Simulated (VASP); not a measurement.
# SiTe2 in VASP: notebook, part 2 of 2

VASP 6.6.1. Earlier steps stand in the parts before.

## (4) Single point, PBE+D3(BJ)

This run uses another cell than the first one, of 129.54 Å³/atom, 0.997 times its volume.

Contents of INCAR:

```
SYSTEM = SiTe2
  PREC = Accurate
  ENCUT = 520
  EDIFF = 1E-7
  ISMEAR = 0
  SIGMA = 0.1
  LREAL = .False.
  LASPH = .True.
  NELM = 100
  ALGO = Fast
  ISIF = 2
  LWAVE = .False.
  LCHARG = .True.
  LDIPOL = .True.
  IDIPOL = 3
  DIPOL = 0.5 0.5 0.500
  GGA = PE
  IVDW = 12
  LELF = .True.
  LVHAR = .True.
  LVACPOTAV = .True.
  NBANDS = 15
```

Contents of KPOINTS:

```
regular mesh
0
Gamma
  15 15 1
  0 0 0
```

Contents of POSCAR:

```
SiTe2
1.0
    3.7447295110      0.0000000000      0.0000000000
   -1.8723647555      3.2430308869      0.0000000000
    0.0000000000      0.0000000000     32.0000000000
Si Te
1 2
Direct
    0.0000000000      0.0000000000      0.5000000000
    0.3333333333      0.6666666667      0.5508899276
    0.6666666667      0.3333333333      0.4491100724
```

Potentials or basis: VASP PAW PBE potentials, release 64 (Si, Te).

Started as:

```bash
cat potpaw_PBE.64/Si/POTCAR potpaw_PBE.64/Te/POTCAR > POTCAR
mpirun -np 1 vasp_std > vasp.out
```

OUTCAR:

```text
SYSTEM = SiTe2
   PREC = Accurate
   ENCUT = 520
   EDIFF = 1E-7
   ISMEAR = 0
   LREAL = .False.
   LASPH = .True.
   NELM = 100
   ISIF = 2
   GGA = PE
   IVDW = 12
 IVDW          = 12

 ion  position               nearest neighbor table
   1  0.000  0.000  0.500-   2 2.71   3 2.71   3 2.71   2 2.71   3 2.71   2 2.71
   2  0.333  0.667  0.551-   1 2.71   1 2.71   1 2.71
   3  0.667  0.333  0.449-   1 2.71   1 2.71   1 2.71

  LATTYP: Found a hexagonal cell.
 ALAT       =     3.7447295110
 C/A-ratio  =     8.5453435037

  Lattice vectors:

 A1 = (   3.7447295110,   0.0000000000,   0.0000000000)
 A2 = (  -1.8723647555,   3.2430308869,   0.0000000000)
 A3 = (   0.0000000000,   0.0000000000,  32.0000000000)

Analysis of symmetry for initial positions (statically):
=====================================================================
 Subroutine PRICEL returns:
 Original cell was already a primitive cell.

 Routine SETGRP: Setting up the symmetry group for a
 hexagonal supercell.

 Subroutine GETGRP returns: Found 12 space group operations
 (whereof 12 operations were pure point group operations)
 out of a pool of 24 trial point group operations.

The static configuration has the point symmetry D_3d.

Analysis of symmetry for dynamics (positions and initial velocities):
=====================================================================
 Subroutine PRICEL returns:
 Original cell was already a primitive cell.

 Routine SETGRP: Setting up the symmetry group for a
 hexagonal supercell.

 Subroutine GETGRP returns: Found 12 space group operations
 (whereof 12 operations were pure point group operations)
 out of a pool of 24 trial point group operations.

The dynamic configuration has the point symmetry D_3d.

 Subroutine INISYM returns: Found 12 space group operations
 (whereof 12 operations are pure point group operations),
 and found     1 'primitive' translations

----------------------------------------------------------------------------------------

                                     Primitive cell
[... 138 lines left out ...]
  ---------------------------------------------------
  ext. energy  EPLUGINS =         0.00000000
  ---------------------------------------------------
  free energy    TOTEN  =       -11.52821741 eV

  energy without entropy =      -11.52030303  energy(sigma->0) =      -11.52426022

 E-fermi :  -2.4210     XC(G=0):  -2.3277

 val. band max:       -2.4476589084   @ k =   0.2667   0.0000   0.0000
 cond. band min:      -2.4159234279   @ k =   0.0667   0.0667   0.0000
 fundamental gap:      0.0317354805
 Fermi energy:        -2.4209870243

 k-point     1 :       0.0000    0.0000    0.0000
  band No.  band energies     occupation
      1     -15.9517      2.00000
      2     -14.1347      2.00000
      3      -8.6281      2.00000
      4      -4.4655      2.00000
      5      -2.9108      2.00000
      6      -2.9108      2.00000
      7      -2.3136      0.12886
      8      -2.3136      0.12886
      9      -0.9278      0.00000
     10       0.8084      0.00000
     11       0.9238      0.00000
     12       0.9238      0.00000
     13       1.6035      0.00000
     14       2.0043      0.00000
[... 401 lines left out ...]
      2     -13.0760      2.00000
      3     -10.3975      2.00000
      4      -7.5556      2.00000
      5      -6.6379      2.00000
      6      -5.8909      2.00000
      7      -4.0527      2.00000
      8      -3.8105      2.00000
      9      -1.6916      0.00000
     10       1.1189      0.00000
     11       1.3835      0.00000
     12       2.6155      0.00000
     13       2.7579      0.00000
     14       4.9077      0.00000
     15       5.2296      0.00000

 [... further k-points ...]

------------------------ aborting loop because EDIFF is reached ----------------------------------------

 vacuum level on the upper side and lower side of the slab       (xc-potential included)        -0.116        -0.116

 Edisp (eV)   -0.94665

 E8    (eV) :    -0.4476

  FORCE on cell =-STRESS in cart. coord.  units (eV):
  Direction    XX          YY          ZZ          XY          YZ          ZX
  --------------------------------------------------------------------------------------
  -------------------------------------------------------------------------------------
  Total       0.13064     0.13064    -0.00227     0.00000    -0.00000    -0.00000
  in kB       0.53861     0.53861    -0.00936     0.00000    -0.00000    -0.00000
  external pressure =        0.36 kB  Pullay stress =        0.00 kB

 VOLUME and BASIS-vectors are now :
 -----------------------------------------------------------------------------
  energy-cutoff  :      520.00
  volume of cell :      388.62
      direct lattice vectors                 reciprocal lattice vectors
     3.744729511  0.000000000  0.000000000     0.267041984  0.154176762  0.000000000
    -1.872364756  3.243030887  0.000000000     0.000000000  0.308353523  0.000000000
     0.000000000  0.000000000 32.000000000     0.000000000  0.000000000  0.031250000

 POSITION                                       TOTAL-FORCE (eV/Angst)
 -----------------------------------------------------------------------------------
      0.00000      0.00000     16.00000        -0.000000      0.000000      0.000000
     -0.00000      2.16202     17.62848        -0.000000      0.000000      0.001167
      1.87236      1.08101     14.37152         0.000000     -0.000000     -0.001167
 -----------------------------------------------------------------------------------
    total drift:                                0.000000     -0.000000      0.000000

  FREE ENERGIE OF THE ION-ELECTRON SYSTEM (eV)
  ---------------------------------------------------
  free  energy   TOTEN  =       -12.4748640296 eV

  energy  without entropy=      -12.4669496454  energy(sigma->0) =      -12.47090684

 vacuum level on the upper side and lower side of the slab         2.360         2.360
```

OSZICAR:

```text
N       E                     dE             d eps       ncg     rms          rms(c)
DAV:   1     0.106899269158E+03    0.10690E+03   -0.42187E+03   810   0.697E+02
DAV:   2    -0.756747939916E+00   -0.10766E+03   -0.99538E+02  1340   0.116E+02
DAV:   3    -0.112963259709E+02   -0.10540E+02   -0.10368E+02  1105   0.462E+01
[... 15 lines left out ...]
RMM:  19    -0.115282157543E+02   -0.12292E-05   -0.91594E-08   842   0.124E-03    0.200E-04
RMM:  20    -0.115282166614E+02   -0.90711E-06   -0.23585E-08   768   0.766E-04    0.152E-04
RMM:  21    -0.115282171390E+02   -0.47759E-06   -0.97017E-09   709   0.566E-04    0.817E-05
RMM:  22    -0.115282173219E+02   -0.18294E-06   -0.25676E-09   555   0.424E-04    0.250E-05
RMM:  23    -0.115282174093E+02   -0.87375E-07   -0.63519E-10   549   0.387E-04
   1 F= -.12474864E+02 E0= -.12470907E+02  d E =-.791438E-02
```

stdout:

```text
POSCAR found type information on POSCAR SiTe
 POSCAR found :  2 types and       3 ions
 scaLAPACK will be used
 LDA part: xc-table for (Slater+PW92), standard interpolation
 POSCAR, INCAR and KPOINTS ok, starting setup
 FFT: planning ... GRIDC
 FFT: planning ... GRID_SOFT
 FFT: planning ... GRID
 WAVECAR not read
 entering main loop
```

Run time: 4.7 min. Hardware: 1 thread of Intel Xeon Platinum 8559C (Emerald Rapids), shared host; peak memory 0.55 GiB.

What came out:

```
Free energy                     : -12.4749 eV
Band gap on the k mesh          : none (metal or under the smearing width)
Dispersion energy per atom      : -0.316 eV
Work function of the upper face : 4.78 eV
Work function of the lower face : 4.78 eV
```

Spin-orbit coupling is left out, which matters for the levels of Te.

## (5) Single point, PBE+D3(BJ)

This run uses another cell than the first one, of 129.54 Å³/atom, 0.997 times its volume.

Contents of INCAR:

```
SYSTEM = SiTe2
PREC = Accurate ; ENCUT = 520
EDIFF = 1E-7 ; ISMEAR = 0
SIGMA = 0.1 ; LREAL = .False.
LASPH = .True. ; NELM = 100
ALGO = Normal ; ISIF = 2
LWAVE = .False. ; LCHARG = .False.
LDIPOL = .True. ; IDIPOL = 3
DIPOL = 0.5 0.5 0.500 ; GGA = PE
IVDW = 12 ; NBANDS = 15
```

Contents of KPOINTS:

```
Automatic mesh
0
Gamma
  6 6 1
  0 0 0
```

POSCAR is that of step 4.

Started as:

```bash
cat potpaw_PBE.64/Si/POTCAR potpaw_PBE.64/Te/POTCAR > POTCAR
mpirun -np 1 vasp_std > vasp.out
```

It took 89 s on 1 thread of Intel Xeon Platinum 8559C (Emerald Rapids), shared host; peak memory 0.46 GiB.

The run converged. Its results:

```yaml
Free_energy: -12.4862 eV
Largest_force: 0.024 eV/Å
Band_gap_on_the_k_mesh: none (metal or under the smearing width)
Dispersion_energy_per_atom: -0.316 eV
```

Forces in eV/Å, atoms in the order of the input:
```
Si   0.000  0.000  0.000
Te   0.000  0.000  0.024
Te   0.000  0.000 -0.024
```

Levels at points of the mesh, in eV from the Fermi level:
```tsv
k point	band 6	band 7	band 8	band 9	band 10	band 11
(0.00, 0.00, 0.00)	-0.62	-0.04	-0.04	1.36	3.09	3.21
(0.50, 0.00, 0.00)	-2.87	-1.70	-0.65	-0.58	2.72	3.46
```

## (6) Single point, PBE+D3(BJ)

This run uses another cell than the first one, of 107.78 Å³/atom, 0.829 times its volume.

Contents of INCAR:

```
SYSTEM = SiTe2
PREC     = Accurate       ! precision mode
ENCUT    = 520            ! plane-wave cutoff, eV
EDIFF    = 1E-7           ! SCF threshold, eV
ISMEAR   = 0              ! smearing method
SIGMA    = 0.1            ! smearing width, eV
LREAL    = .False.        ! projectors in reciprocal space
LASPH    = .True.         ! aspherical terms in the spheres
NELM     = 100            ! most SCF steps
ALGO     = Fast           ! electronic algorithm
ISIF     = 2              ! what is computed and relaxed
LWAVE    = .False.        ! write WAVECAR
LCHARG   = .False.        ! write CHGCAR
LDIPOL   = .True.       
IDIPOL   = 3            
DIPOL    = 0.5 0.5 0.500
GGA      = PE             ! functional
IVDW     = 12             ! dispersion correction
NBANDS   = 15             ! bands
```

Contents of KPOINTS:

```
regular mesh
0
Gamma
  6 6 1
  0 0 0
```

Contents of POSCAR:

```
SiTe2
1.0
    3.4157025600      0.0000000000      0.0000000000
   -1.7078512800      2.9580851887      0.0000000000
    0.0000000000      0.0000000000     32.0000000000
Si Te
1 2
Direct
    0.0000000000      0.0000000000      0.5000000000
    0.3333333333      0.6666666667      0.5452666548
    0.6666666667      0.3333333333      0.4547333452
```

Potentials or basis: VASP PAW PBE potentials, release 64 (Si, Te).

Started as:

```bash
cat potpaw_PBE.64/Si/POTCAR potpaw_PBE.64/Te/POTCAR > POTCAR
mpirun -np 1 vasp_std > vasp.out
```

It took 58 s on 1 thread of Intel Xeon Platinum 8559C (Emerald Rapids), shared host; peak memory 0.45 GiB.

Results (log left out):

| Quantity | Value |
| --- | --- |
| Free energy | -10.7425 eV |
| Largest force | 4.219 eV/Å |
| Band gap on the k mesh | none (metal or under the smearing width) |
| Dispersion energy per atom | -0.394 eV |

Forces on the atoms (eV/Å):
```
Si   0.000  0.000  0.000
Te   0.000  0.000  4.219
Te   0.000  0.000 -4.219
```

Levels at points of the mesh, in eV from the Fermi level:
```
           k point  band 5  band 6  band 7  band 8  band 9  band 10  band 11  band 12
(0.00, 0.00, 0.00)   -0.86   -0.86   -0.17   -0.17    2.87     3.26     3.80     4.07
(0.50, 0.00, 0.00)   -4.03   -3.82   -2.18   -0.84   -0.82     2.76     2.83     4.68
```

## (7) Overview

```csv
cell,k mesh,gap on the mesh (eV),largest force (eV/Å),work function (eV)
"P-3m1, 129.96 Å³/atom",15 × 15 × 1,none,0.02,4.80
"P-3m1, 129.54 Å³/atom",15 × 15 × 1,none,-,4.78
"P-3m1, 129.54 Å³/atom",6 × 6 × 1,none,0.02,-
"P-3m1, 107.78 Å³/atom",6 × 6 × 1,none,4.22,-
```

Alike in all rows: task single point; level PBE+D3(BJ); potentials or basis VASP PAW PBE potentials, release 64 (Si, Te); no spin polarisation; cutoff (eV) 520; smearing gaussian 0.1 eV.

Every run on the cell as given and a fine mesh finds a metal.

Absolute energies hang on the potentials; compare differences alone.
